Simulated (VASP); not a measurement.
Computed with PBE GGA, VASP's PBE PAW potentials (set 64) (plane waves; VASP).

Input for VASP

### POSCAR
```
NbN
1.0
  0.0000000000   2.1678215299   2.1678215299
  2.1678215299   0.0000000000   2.1678215299
  2.1678215299   2.1678215299   0.0000000000
Nb N
1 1
Cart
  0.0000000000   0.0000000000   0.0000000000
  2.1678215299   2.1678215299   2.1678215299
```

### KPOINTS
```
Automatic mesh
0
Gamma
14 14 14
0 0 0
```

**INCAR**
```
! general
SYSTEM  = NbN
PREC    = Accurate
ENCUT   = 620
LREAL   = .FALSE.   ! projection in real space or not
LASPH   = .TRUE.

! electronic loop
EDIFF   = 1E-6   ! SCF stop (eV)
NELM    = 100   ! most electronic steps
ALGO    = Normal   ! blocked Davidson
LMAXMIX = 4

! smearing
ISMEAR  = 1
SIGMA   = 0.1   ! width (eV)

! functional
GGA     = PE   ! PBE

! ions
IBRION  = 2   ! conjugate gradients
NSW     = 40   ! most ionic steps
ISIF    = 3
EDIFFG  = -0.02   ! ionic stop
PSTRESS = 200   ! kbar

! output
LWAVE   = .FALSE.
LCHARG  = .FALSE.
```

POTCAR, in this order: Nb_sv N (PBE.64 set). Program: vasp_std.

What VASP printed:

OUTCAR:
```
 ion  position               nearest neighbor table
   1  0.000  0.000  0.000-   2 2.17   2 2.17   2 2.17   2 2.17   2 2.17   2 2.17
   2  0.500  0.500  0.500-   1 2.17   1 2.17   1 2.17   1 2.17   1 2.17   1 2.17
  LATTYP: Found a face centered cubic cell.
 ALAT       =     4.3356430598
 Subroutine PRICEL returns:
 Original cell was already a primitive cell.
 Subroutine GETGRP returns: Found 48 space group operations
The static configuration has the point symmetry O_h .
The dynamic configuration has the point symmetry O_h .
 Subroutine INISYM returns: Found 48 space group operations
 Subroutine IBZKPT returns following result:
 Found    104 irreducible k-points:

 Following reciprocal coordinates:
            Coordinates               Weight
  0.000000  0.000000  0.000000      1.000000
  0.071429  0.000000  0.000000      8.000000
  0.142857  0.000000  0.000000      8.000000
  0.214286  0.000000  0.000000      8.000000
  0.285714  0.000000  0.000000      8.000000
  0.357143  0.000000  0.000000      8.000000
  0.428571  0.000000  0.000000      8.000000
  0.500000  0.000000  0.000000      4.000000
  0.071429  0.071429  0.000000      6.000000
  0.142857  0.071429  0.000000     24.000000
  0.214286  0.071429  0.000000     24.000000
  0.285714  0.071429  0.000000     24.000000
  0.357143  0.071429  0.000000     24.000000
  0.428571  0.071429  0.000000     24.000000
  0.500000  0.071429  0.000000     24.000000
 -0.428571  0.071429  0.000000     24.000000
 -0.357143  0.071429  0.000000     24.000000
 -0.285714  0.071429  0.000000     24.000000
 -0.214286  0.071429  0.000000     24.000000
 -0.142857  0.071429  0.000000     24.000000
 -0.071429  0.071429  0.000000     12.000000
  0.142857  0.142857  0.000000      6.000000
  0.214286  0.142857  0.000000     24.000000
  0.285714  0.142857  0.000000     24.000000
  0.357143  0.142857  0.000000     24.000000
  0.428571  0.142857  0.000000     24.000000
  0.500000  0.142857  0.000000     24.000000
 -0.428571  0.142857  0.000000     24.000000
 -0.357143  0.142857  0.000000     24.000000
 -0.285714  0.142857  0.000000     24.000000
 -0.214286  0.142857  0.000000     24.000000
 -0.142857  0.142857  0.000000     12.000000
  0.214286  0.214286  0.000000      6.000000
  0.285714  0.214286  0.000000     24.000000
  0.357143  0.214286  0.000000     24.000000
  0.428571  0.214286  0.000000     24.000000
  0.500000  0.214286  0.000000     24.000000
 -0.428571  0.214286  0.000000     24.000000
 -0.357143  0.214286  0.000000     24.000000
 -0.285714  0.214286  0.000000     24.000000
   k-points           NKPTS =    104   k-points in BZ     NKDIM =    104   number of bands    NBANDS=     13
   number of dos      NEDOS =    301   number of ions     NIONS =      2
   total plane-waves  NPLWV =  21952
   dimension x,y,z NGX =    28 NGY =   28 NGZ =   28
   dimension x,y,z NGXF=    56 NGYF=   56 NGZF=   56
   ions per type =               1   1
   PREC   = accura    normal or accurate (medium, high low for compatibility)
   ISTART =      0    job   : 0-new  1-cont  2-samecut
   ICHARG =      2    charge: 1-file 2-atom 10-const
   ISPIN  =      1    spin polarized calculation?
   LNONCOLLINEAR =      F non collinear calculations
   LSORBIT =      F    spin-orbit coupling
   INIWAV =      1    electr: 0-lowe 1-rand  2-diag
   ENCUT  =  620.0 eV  45.57 Ry    6.75 a.u.   6.22  6.22  6.22*2*pi/ulx,y,z
   NELM   =    100;   NELMIN=  2; NELMDL= -5     # of ELM steps
   EDIFF  = 0.1E-05   stopping-criterion for ELM
   LREAL  =      F    real-space projection
   NLSPLINE    = F    spline interpolate recip. space projectors
   LMAXMIX     =    4 max onsite mixed and CHGCAR
...
```

**OSZICAR**
```
       N       E                     dE             d eps       ncg     rms          rms(c)
DAV:   1     0.196308741637E+03    0.19631E+03   -0.11530E+04  2704   0.168E+03
DAV:   2    -0.110220787399E+02   -0.20733E+03   -0.20015E+03  3034   0.551E+02
DAV:   3    -0.231856445305E+02   -0.12164E+02   -0.11612E+02  3855   0.114E+02
DAV:   4    -0.238849260768E+02   -0.69928E+00   -0.68729E+00  4065   0.271E+01
DAV:   5    -0.239134163123E+02   -0.28490E-01   -0.28482E-01  4018   0.383E+00    0.134E+01
DAV:   6    -0.205858608084E+02    0.33276E+01   -0.15184E+01  4446   0.402E+01    0.461E+00
DAV:   7    -0.204756950681E+02    0.11017E+00   -0.70542E-01  3793   0.101E+01    0.293E+00
DAV:   8    -0.204683726478E+02    0.73224E-02   -0.17061E-01  3647   0.458E+00    0.918E-01
DAV:   9    -0.204639751115E+02    0.43975E-02   -0.40352E-02  3963   0.215E+00    0.477E-01
DAV:  10    -0.204640911056E+02   -0.11599E-03   -0.22472E-03  3575   0.652E-01    0.173E-01
DAV:  11    -0.204639792372E+02    0.11187E-03   -0.71726E-04  3441   0.279E-01    0.348E-02
DAV:  12    -0.204639797478E+02   -0.51051E-06   -0.35196E-05  3971   0.848E-02    0.988E-03
DAV:  13    -0.204639800637E+02   -0.31599E-06   -0.13663E-06  2464   0.181E-02
   1 F= -.17920549E+02 E0= -.17920309E+02  d E =-.179205E+02
       N       E                     dE             d eps       ncg     rms          rms(c)
DAV:   1    -0.204574309950E+02    0.65488E-02   -0.38457E-02  2829   0.297E+00    0.275E-01
DAV:   2    -0.204565338835E+02    0.89711E-03   -0.27032E-03  3445   0.797E-01    0.102E-01
DAV:   3    -0.204563326525E+02    0.20123E-03   -0.10785E-03  4851   0.354E-01    0.425E-02
DAV:   4    -0.204563538167E+02   -0.21164E-04   -0.30516E-05  3556   0.565E-02    0.249E-02
DAV:   5    -0.204563777594E+02   -0.23943E-04   -0.48042E-05  4654   0.392E-02    0.755E-03
DAV:   6    -0.204563782682E+02   -0.50877E-06   -0.81906E-07  1817   0.134E-02
   2 F= -.17920432E+02 E0= -.17920193E+02  d E =0.116753E-03
       N       E                     dE             d eps       ncg     rms          rms(c)
DAV:   1    -0.204628616911E+02   -0.64839E-02   -0.22651E-02  2814   0.228E+00    0.207E-01
DAV:   2    -0.204623514149E+02    0.51028E-03   -0.15975E-03  3452   0.608E-01    0.780E-02
DAV:   3    -0.204622335921E+02    0.11782E-03   -0.63048E-04  4897   0.272E-01    0.329E-02
DAV:   4    -0.204622415138E+02   -0.79218E-05   -0.17376E-05  3562   0.430E-02    0.191E-02
DAV:   5    -0.204622478385E+02   -0.63247E-05   -0.28143E-05  4609   0.298E-02    0.578E-03
DAV:   6    -0.204622477528E+02    0.85717E-07   -0.52643E-07  1565   0.109E-02
   3 F= -.17920562E+02 E0= -.17920322E+02  d E =-.127594E-04
```

### OUTCAR
```
------------------------ aborting loop because EDIFF is reached ----------------------------------------
  FORCE on cell =-STRESS in cart. coord.  units (eV):
  Direction    XX          YY          ZZ          XY          YZ          ZX
  --------------------------------------------------------------------------------------
  Total        2.5453695      2.5453695      2.5453695      0.0000000      0.0000000      0.0000000
  in kB      200.2898389    200.2898389    200.2898389      0.0000000      0.0000000      0.0000000
  external PRESSURE =       0.2898389 kB  Pullay stress =     200.0000000 kB
  volume of cell :       20.36
      direct lattice vectors                 reciprocal lattice vectors
     0.000000000  2.167325629  2.167325629    -0.230699067  0.230699067  0.230699067
     2.167325629 -0.000000000  2.167325629     0.230699067 -0.230699067  0.230699067
     2.167325629  2.167325629 -0.000000000     0.230699067  0.230699067 -0.230699067
  FREE ENERGIE OF THE ION-ELECTRON SYSTEM (eV)
  ---------------------------------------------------
  free  energy   TOTEN  =       -20.4622477528 eV

  energy  without entropy=      -20.4615293374  energy(sigma->0) =      -20.46200828
  enthalpy is  TOTEN    =       -17.9205616810 eV   P V=        2.5416860718

 reached required accuracy - stopping structural energy minimisation
```
(Selected blocks of OUTCAR.)

**CONTCAR**
```
NbN
   1.00000000000000
     0.0000000000000000    2.1673256293646328    2.1673256293646328
     2.1673256293646328   -0.0000000000000000    2.1673256293646328
     2.1673256293646328    2.1673256293646328   -0.0000000000000000
  Nb              N
     1     1
Direct
     0.0000000000000000    0.0000000000000000    0.0000000000000000
     0.5000000000000000    0.5000000000000000    0.5000000000000000
```

The compound is NbN in the rock salt structure, the cubic δ form, which competes with hexagonal ones. This run relaxes it under an external pressure of 20 GPa. Symmetry was kept, so distortions that lower it aren't found. VASP warned that the highest band is occupied, so more bands are needed.
